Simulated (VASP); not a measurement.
## Band edges against the vacuum: InSb(110)

Aim: ionisation energy and electron affinity of InSb(110), from a slab and a bulk run lined up through core potentials.

Method: PBE; plane waves and PAW (In, Sb), in VASP 6.6.1.

Report form: the programs' logs are mostly left out.

**1. The structure**

It takes space group F-43m (No. 216, cubic). The conventional cell has a = 6.480 Å, b = 6.480 Å, c = 6.480 Å, α = 90.00°, β = 90.00°, γ = 90.00°. In has 4 Sb at 2.81 Å nearest. Nearest to Sb lie 4 In at 2.81 Å. Farther neighbours are not listed.

**2. Relaxing the bulk crystal**

The later steps need the crystal at this functional's own lattice; a raised cutoff keeps the stress reliable while the cell changes.

The input, INCAR:

```
SYSTEM = InSb
PREC = Accurate
ENCUT = 350
EDIFF = 1E-06
NELM = 120
ISMEAR = 0
SIGMA = 0.03
LREAL = .FALSE.
ALGO = Normal
GGA = PE
NBANDS = 10
LORBIT = 11
LWAVE = .FALSE.
LCHARG = .FALSE.
KPAR = 4
IBRION = 2
NSW = 40
ISIF = 3
EDIFFG = -0.02
POTIM = 0.4
```

The input, POSCAR:

```
InSb
1.0
    0.0000000000      3.2400000000      3.2400000000
    3.2400000000      0.0000000000      3.2400000000
    3.2400000000      3.2400000000      0.0000000000
In Sb
1 1
Direct
    0.0000000000      0.0000000000      0.0000000000
    0.2500000000      0.2500000000      0.2500000000
```

The input, KPOINTS:

```
Automatic mesh
0
Gamma
5 5 5
0 0 0
```

The projector-augmented-wave data sets are In and Sb (PBE family, release 64).

On the command line:

```console
> mpirun -np 4 vasp_std
```

Elapsed: 6.4 s, on 4 MPI ranks of Intel Xeon 6975P-C (Granite Rapids), shared host; peak memory 0.62 GiB.

After so large a change of volume the plane waves of the start cell no longer fit, so the final stress carries a basis-set error. The data set In keeps the semicore shell frozen, which is cheaper and a little less accurate. The run keeps the 24 symmetry operations of its start, so it cannot find a distortion of lower symmetry.

Step by step:

```csv
step,energy less that of the first step (eV),largest force (eV/Å),pressure (GPa),volume (Å³)
1,0.0000,0.0000,3.62,68.02
2,-0.0590,0.0000,-0.25,74.25
3,-0.0594,0.0000,0.01,73.72
```

```csv
"conventional cell, symmetrised",before,after,change
a (Å),6.480,6.656,+2.7 %
b (Å),6.480,6.656,+2.7 %
c (Å),6.480,6.656,+2.7 %
volume (Å³/atom),34.01,36.86,+8.4 %
```

Final coordinates:

```cif
data_structure
_symmetry_space_group_name_H-M 'P 1'
_symmetry_Int_Tables_number 1
_cell_length_a 4.7066
_cell_length_b 4.7066
_cell_length_c 4.7066
_cell_angle_alpha 60.000
_cell_angle_beta 60.000
_cell_angle_gamma 60.000
_cell_volume 73.72
loop_
_atom_site_label
_atom_site_type_symbol
_atom_site_fract_x
_atom_site_fract_y
_atom_site_fract_z
_atom_site_occupancy
In1 In 0.00000 0.00000 0.00000 1
Sb2 Sb 0.25000 0.25000 0.25000 1
```

This step gave:

```
electronic cycles       : 28
electrons               : 8
free energy (TOTEN)     : -6.888 eV
energy at zero smearing : -6.888 eV
Fermi energy            : 3.415 eV
```

The run ended after 3 ionic steps, 0.059 eV below its first step, once forces and stress met EDIFFG = -0.02.

**3. Relax the host again, on a new basis**

The volume changed by more than 5 %, so the plane waves of the start no longer fit; a second relaxation removes that error.

INCAR: that of step 2 with these lines changed.

```diff
@@ -16,3 +16,3 @@
 IBRION = 2
-NSW = 40
+NSW = 30
 ISIF = 3
```

The input, POSCAR:

```
InSb
1.0
    0.0000000000      3.3280737625      3.3280737625
    3.3280737625      0.0000000000      3.3280737625
    3.3280737625      3.3280737625      0.0000000000
In Sb
1 1
Direct
    0.0000000000      0.0000000000      0.0000000000
    0.2500000000      0.2500000000      0.2500000000
```

KPOINTS is that of step 2.

On the command line:

```console
> mpirun -np 4 vasp_std
```

Wall time 3.4 s (4 MPI ranks); peak memory 0.62 GiB.

Little changed from the start: no atom moved by 0.005 Å and no cell edge by 0.1 %.

This step gave:

```
electronic cycles : 13
```

The start already met the threshold, so nothing moved.

**4. Band edges of the bulk**

A static bulk run at the slab's cutoff gives the band edges and the core potentials that tie them to the slab.

The input, INCAR:

```
SYSTEM = InSb
PREC = Normal
ENCUT = 320
EDIFF = 1E-06
NELM = 120
ISMEAR = 0
SIGMA = 0.03
LREAL = .FALSE.
ALGO = Normal
GGA = PE
NBANDS = 10
LORBIT = 11
LWAVE = .FALSE.
LCHARG = .FALSE.
KPAR = 4
```

POSCAR is that of step 3.

The input, KPOINTS:

```
Automatic mesh
0
Gamma
11 11 11
0 0 0
```

On the command line:

```console
> mpirun -np 4 vasp_std
```

The job ended after 3.6 s (4 MPI ranks; peak memory 0.56 GiB).

This step gave:

* free energy (TOTEN): -6.937 eV
* Fermi energy: 3.398 eV
* metallic: yes

The run ends at a pressure of -0.14 GPa.

**5. Surface relaxation**

System of this step: InSb(110). The cell holds 18 atoms: 9 In and 9 Sb. Its edges and angles: a = 4.707 Å, b = 6.656 Å, c = 34.826 Å, α = 90.0°, β = 90.0°, γ = 90.0°. It derives from InSb. 9 layers, cut at this functional's lattice. Vacuum lies along c.

All atoms relax at the fixed cell.

The input, INCAR:

```
SYSTEM = InSb
PREC = Normal
ENCUT = 320
EDIFF = 1E-05
NELM = 120
ISMEAR = 0
SIGMA = 0.03
LREAL = Auto
ALGO = Fast
GGA = PE
NBANDS = 54
LORBIT = 11
LWAVE = .FALSE.
LCHARG = .FALSE.
KPAR = 2
NCORE = 2
IBRION = 2
NSW = 60
ISIF = 2
EDIFFG = -0.03
POTIM = 0.4
MAXMIX = 40
IDIPOL = 3
LDIPOL = .TRUE.
DIPOL = 0.5 0.5 0.5
```

The input, POSCAR:

```
InSb
1.0
    4.7066070515      0.0000000000      0.0000000000
    0.0000000000      6.6561475250      0.0000000000
    0.0000000000      0.0000000000     34.8264282060
In Sb
9 9
Direct
    0.0000000000      0.0000000000      0.2297106100
    0.5000000000      0.5000000000      0.2972829600
    0.0000000000      0.0000000000      0.3648553000
    0.5000000000      0.5000000000      0.4324276500
    0.0000000000      0.0000000000      0.5000000000
    0.5000000000      0.5000000000      0.5675723500
    0.0000000000      0.0000000000      0.6351447000
    0.5000000000      0.5000000000      0.7027170400
    0.0000000000      0.0000000000      0.7702893900
    0.0000000000      0.7500000000      0.2972829600
    0.5000000000      0.2500000000      0.2297106100
    0.0000000000      0.7500000000      0.4324276500
    0.5000000000      0.2500000000      0.3648553000
    0.0000000000      0.7500000000      0.5675723500
    0.5000000000      0.2500000000      0.5000000000
    0.0000000000      0.7500000000      0.7027170400
    0.5000000000      0.2500000000      0.6351447000
    0.5000000000      0.2500000000      0.7702893900
```

The input, KPOINTS:

```
Automatic mesh
0
Gamma
5 4 1
0 0 0
```

On the command line:

```console
> mpirun -np 4 vasp_std
```

Wall time 6.6 min (4 MPI ranks); peak memory 1.2 GiB; 26 min of CPU time.

The gap is read on the k-mesh alone, so it is an upper bound where the band edges lie off the mesh. The run keeps the 4 symmetry operations of its start, so it cannot find a distortion of lower symmetry.

Relaxation path:

```csv
step,energy less that of the first step (eV),largest force (eV/Å)
1,0.0000,1.0976
2,-0.1790,1.0014
3,-0.5349,0.6950
4,-0.4683,1.1681
5,-0.6242,0.8183
6,-0.8303,0.6814
7,-1.0478,0.5746
8,-1.0592,0.4570
9,-1.1356,0.1981
10,-1.1394,0.1661
11,-1.1539,0.1330
12,-1.1610,0.1103
13,-1.1698,0.0809
14,-1.1721,0.1271
15,-1.1784,0.0569
16,-1.1789,0.0605
17,-1.1814,0.0596
18,-1.1814,0.0611
19,-1.1837,0.0286
```

The atoms that moved most (Å):

```csv
atom,dx,dy,dz,length
In1,0.000,0.393,0.555,0.680
In9,0.000,0.393,-0.555,0.680
Sb18,0.000,0.112,0.294,0.314
Sb11,0.000,0.112,-0.294,0.314
In2,0.000,-0.127,-0.131,0.182
In8,0.000,-0.127,0.131,0.182
Sb16,0.000,-0.121,-0.032,0.125
Sb10,0.000,-0.121,0.032,0.125
```

Final coordinates:

```
In Sb
1.0
     4.70661    0.00000    0.00000
     0.00000    6.65615    0.00000
     0.00000    0.00000   34.82643
In Sb
9 9
Direct
  0.00000 0.05908 0.24565
  0.50000 0.48099 0.29352
  0.00000 0.99074 0.36528
  0.50000 0.49136 0.43130
  0.00000 0.99545 0.50000
  0.50000 0.49136 0.56870
  0.00000 0.99074 0.63472
  0.50000 0.48099 0.70648
  0.00000 0.05908 0.75435
  0.00000 0.73183 0.29821
  0.50000 0.26679 0.22128
  0.00000 0.74199 0.43263
  0.50000 0.24141 0.36341
  0.00000 0.74199 0.56737
  0.50000 0.24614 0.50000
  0.00000 0.73183 0.70179
  0.50000 0.24141 0.63659
  0.50000 0.26679 0.77872
```

This step gave:

```yaml
electronic_cycles: 160
electrons: 72
free_energy_toten: -60.9649 eV
fermi_energy: 0.3938 eV
metallic: no
dipole_moment: 0, 0, 0 e·Å
gap_on_the_k_mesh: 0.1902 eV
least_direct_gap_on_the_k_mesh: 0.1902 eV
```

The run ended after 19 ionic steps, 1.184 eV below its first step, once the forces on the free atoms met EDIFFG = -0.03.

**6. Potential and states of the slab**

A static run writes the electrostatic potential without exchange and correlation (LVHAR), which is flat in the vacuum and gives the level to count from. The dipole correction cancels the field that unlike faces would set up across the vacuum.

The input, INCAR:

```
SYSTEM = InSb
PREC = Normal
ENCUT = 320
EDIFF = 1E-06
NELM = 120
ISMEAR = 0
SIGMA = 0.03
LREAL = Auto
ALGO = Fast
GGA = PE
NBANDS = 54
LORBIT = 11
LWAVE = .FALSE.
LCHARG = .TRUE.
KPAR = 2
IDIPOL = 3
LDIPOL = .TRUE.
DIPOL = 0.5 0.5 0.5
LVHAR = .TRUE.
LVACPOTAV = .TRUE.
NEDOS = 1500
```

The input, POSCAR:

```
InSb
1.0
    4.7066070515      0.0000000000      0.0000000000
    0.0000000000      6.6561475250      0.0000000000
    0.0000000000      0.0000000000     34.8264282060
In Sb
9 9
Direct
    0.0000000000      0.0590801490      0.2456501578
    0.5000000000      0.4809911094      0.2935153136
    0.0000000000      0.9907442946      0.3652764067
    0.5000000000      0.4913641922      0.4313040620
    0.0000000000      0.9954516992      0.5000000000
    0.5000000000      0.4913641922      0.5686959380
    0.0000000000      0.9907442946      0.6347235933
    0.5000000000      0.4809911094      0.7064846864
    0.0000000000      0.0590801490      0.7543498422
    0.0000000000      0.7318337894      0.2982071303
    0.5000000000      0.2667931602      0.2212759855
    0.0000000000      0.7419933428      0.4326255604
    0.5000000000      0.2414060489      0.3634089913
    0.0000000000      0.7419933428      0.5673744396
    0.5000000000      0.2461361276      0.5000000000
    0.0000000000      0.7318337894      0.7017928697
    0.5000000000      0.2414060489      0.6365910087
    0.5000000000      0.2667931602      0.7787240145
```

KPOINTS is that of step 5.

The input, KPOINTS_OPT:

```
Line mode
14
Line-mode
Reciprocal
  0.00000000   0.00000000   0.00000000 GAMMA
  0.50000000   0.00000000   0.00000000 X

  0.50000000   0.00000000   0.00000000 X
  0.50000000   0.50000000   0.00000000 S

  0.50000000   0.50000000   0.00000000 S
  0.00000000   0.50000000   0.00000000 Y

  0.00000000   0.50000000   0.00000000 Y
  0.00000000   0.00000000   0.00000000 GAMMA

  0.00000000   0.00000000   0.00000000 GAMMA
  0.50000000   0.50000000   0.00000000 S
```

On the command line:

```console
> mpirun -np 4 vasp_std
```

Wall time 3.5 min (4 MPI ranks); peak memory 1.5 GiB; 14 min of CPU time.

This step gave:

| Item | Value |
| --- | --- |
| electronic cycles | 23 |
| Fermi energy | 0.3943 eV |
| least gap on mesh and path | 0.1902 eV |
| least direct gap on mesh and path | 0.1902 eV |
| vacuum levels | 4.805, 4.805 eV |
| ionisation potentials of the upper and lower face | 4.506, 4.506 eV |
| electron affinities of the upper and lower face | 4.316, 4.316 eV |

Electronic bands along the path, in eV, zero at the valence-band top; v1 is the highest filled band, c1 the lowest empty one:

```csv
point,v4,v3,v2,v1,c1,c2,c3,c4
Γ,-0.26,-0.23,-0.10,0.00,0.19,0.90,1.19,1.29
0.54 of the way,-1.09,-0.96,-0.77,-0.45,1.27,1.40,1.56,1.70
X,-1.33,-1.07,-0.97,-0.84,0.86,0.87,1.35,1.49
0.54 of the way,-1.11,-1.09,-0.86,-0.77,0.97,1.09,1.45,1.56
S,-1.04,-0.97,-0.72,-0.68,0.51,0.93,1.06,1.77
0.46 of the way,-0.92,-0.89,-0.68,-0.66,1.35,1.48,1.48,1.71
Y,-0.86,-0.83,-0.77,-0.74,0.51,0.64,0.77,1.02
0.46 of the way,-0.51,-0.50,-0.45,-0.45,0.75,0.78,1.01,1.04
Γ,-0.26,-0.23,-0.10,0.00,0.19,0.90,1.19,1.29
0.46 of the way,-0.86,-0.77,-0.50,-0.46,1.02,1.46,1.54,1.72
S,-1.04,-0.97,-0.72,-0.68,0.51,0.93,1.06,1.77
```

Of the projections kept (In, Sb), the largest for each band there; the rest of the weight can lie on other orbitals:

```csv
point,v4,v3,v2,v1,c1,c2,c3,c4
Γ,Sb 0.65,Sb 0.55,Sb 0.61,Sb 0.63,Sb 0.51,In 0.50,In 0.53,In 0.62
X,Sb 0.52,Sb 0.51,Sb 0.60,Sb 0.59,In 0.84,In 0.85,In 0.65,In 0.60
S,Sb 0.51,Sb 0.53,Sb 0.58,Sb 0.61,In 0.72,In 0.59,In 0.68,In 0.55
Y,Sb 0.52,Sb 0.52,Sb 0.54,Sb 0.55,In 0.69,In 0.62,In 0.71,In 0.54
Γ,Sb 0.65,Sb 0.55,Sb 0.61,Sb 0.63,Sb 0.51,In 0.50,In 0.53,In 0.62
S,Sb 0.51,Sb 0.53,Sb 0.58,Sb 0.61,In 0.72,In 0.59,In 0.68,In 0.55
```

The planar average of the electrostatic potential oscillates, so the rows of the table below give means over windows of 2.39 Å about each position, cut where the curve ends. Its maxima inside the range that stand out by 2 % of the span (Å: eV): 9.1: -1.11, 11.5: 1.19, 13.8: 0.968, 16.2: 1.13, 18.6: 1.13, 21.0: 0.968, 23.3: 1.19, 25.7: -1.11. Its minima: 7.9: -5.83, 10.3: -8.00, 12.6: -7.78, 15.0: -7.83, 17.4: -7.84, 19.8: -7.83, 22.2: -7.78, 24.5: -8.00, 26.9: -5.83.

Zero at the Fermi level. The planar average of the electrostatic potential by height; means over each step:

```csv
height (Å),planar average of the electrostatic potential (eV)
1.20,4.41
3.58,4.41
5.97,3.51
8.36,-3.15
10.75,-3.58
13.14,-3.41
15.53,-3.41
17.92,-3.40
20.31,-3.43
22.70,-3.42
25.09,-4.15
27.48,-1.41
29.87,4.35
32.26,4.41
34.65,4.41
```

Density of states in the PAW spheres, an atom over height of the layer and energy from the Fermi level.

Ten even steps from '0' (0.00 states/eV) to '9' (0.97 states/eV), each cell a mean:
```
000000000000000
000000000000000
111211211112111
752433323344257
745444555544547
657555565555756
346556555655643
234455455544432
122234333322221
000000000000000
011000000000110
121001000000121
141112111201141
154133122411451
299258255822992
157159266921751
000000000000000
000000000000000
000000000000000
000000000000000
000000000000000
000000000000000
```
Columns: height of the layer (Å) from 7.7 to 27.1 (not evenly spaced); rows upwards: energy from the Fermi level (eV) from -7.9 to 0.5.

Electrostatic potential energy in the cb plane at fractional x = 0.000, with atoms of In and Sb within 0.2 Å of it. With pseudopotentials it is smooth inside the atoms' cores, unlike the true potential.

Ten even steps from '0' (-56 eV) to '9' (5 eV), each cell a mean:
```
99999999999999999999865456899998643346899999
99999999999999999999987778887888754457887778
99999999999999999999999998732368876678852126
99999999999999999999999998300027998899720003
99999999999999999999999998200007999999710001
99999999999999999999999998300027999999720003
99999999999999999999999999731268999999863247
99999999999999999999999999887789999999998889
99999999999999999999999999999999999999999999
99999999999999999999999999999999999999999999
99999999999999999999999999999999999999999999
99999999999999999999999999999999999999999999
99999999999999999999999999999999999999999999
99999999999999999999998788999999999999999999
99999999999999999999976557899999988889999999
99999999999999999999864345799999876678999999
99999999999999999999753334799999754457999999
99999999999999999999754335799998643346899999
```
Columns run along c (16.0 Å, from fractional 0.00 to 0.46 of the cell; values clipped at the 3rd and 97th percentile), rows up along b (6.7 Å). Atoms in or near the plane, at fractional coordinates: In at (0.25, 0.06), In at (0.37, 0.99), Sb at (0.30, 0.73), Sb at (0.43, 0.74).

Valence density in the cb plane at fractional x = 0.000, with atoms of In and Sb within 0.2 Å of it. It is the smooth field of the valence electrons, not physical close to the nuclei.

Ten even steps from '0' (-0.28 e/Å³) to '9' (0.40 e/Å³), each cell a mean:
```
44444444444444444444556567776666653356666666
44444444444444444444455678888887765567888888
44444444444444444444445568999998766667999899
44444444444444444444444568974699765567995369
44444444444444444444444568940389655556983049
44444444444444444444444457963598654456896479
44444444444444444444444456898987544445689998
44444444444444444444444445688875444444567876
44444444444444444444444444566654444444455655
44444444444444444444444444445444444444444444
44444444444444444444444444444444444444444444
44444444444444444444444444444444444444444444
44444444444444444444445554444444444444444444
44444444444444444444556655444444455544444444
44444444444444444444566665544444555555444444
44444444444444444445565455544445566665444444
44444444444444444445564345554445665566544444
44444444444444444444565446655556653356655555
```
Columns run along c (16.0 Å, from fractional 0.00 to 0.46 of the cell), rows up along b (6.7 Å). Atoms in or near the plane, at fractional coordinates: In at (0.25, 0.06), In at (0.37, 0.99), Sb at (0.30, 0.73), Sb at (0.43, 0.74).

The map of layer states is cut here 0.5 eV above the Fermi level, so it leaves out the states above that.

The vacuum level lies 4.51 eV above the highest filled level at the upper face; both faces agree, as the slab has next to no dipole.

The program found no field-free point at its default tolerance, but its printed level agrees with the flat part of the planar average.

**7. Lining up bulk and slab**

This step: band edges against the vacuum, PBE; plane waves and PAW (VASP 6.6.1).

This step runs nothing: it gathers the runs above.

This step gave:

- ionisation energy: 4.470 eV
- offset spread: 0.009400 eV
- bulk gap: 0 eV
- slab gap: 0.1902 eV
- buckling: 0.8489 Å
- tilt: 31.55 degree
- surface energy, relaxed: 0.3755 J/m²

The averaged core potentials of the four middle atoms lie -3.063 eV from those of the bulk run. The Fermi level of the gapless bulk (3.398 eV), moved by that offset, is taken from the upper vacuum level (4.805 eV).

**8. Outcome**

```yaml
ionisation_energy: 4.47 eV
buckling: 0.849 Å
surface_energy_relaxed: 0.375 J/m²
```

The bulk Fermi level lies 4.47 eV below the vacuum of InSb(110); the bulk gap is closed at this level, so no affinity is given. The top layer buckles by 0.85 Å, a tilt of 32°, with Sb outermost, as the anion takes the dangling-bond electrons and the cation flattens towards sp². The surface costs 0.38 J/m². The offsets of the four middle atoms spread by 0.01 eV; a shift common to all four would not show in it. One thickness was run. Semilocal band edges put the valence top too high and the gap too small. Spin-orbit coupling, left out here, would raise the valence top further.

[Lines on the potential files, build, host, timing and source positions are cut from VASP's logs without a mark.]

[Logs are printed without paths, hosts, clocks, repeated set-up lines and the standing remarks that a program may print on its own settings, such as how far it seeks lower states.]

[Hosts, paths, dates, database ids (printed as entryN), source tags and the programs' standing remarks are cut or masked in the printed files.]

[Runs that stopped without an error message from VASP are left out.]

[In band tables of VASP the shares of atoms and orbitals are scaled to a sum of 1 inside the atoms' spheres.]
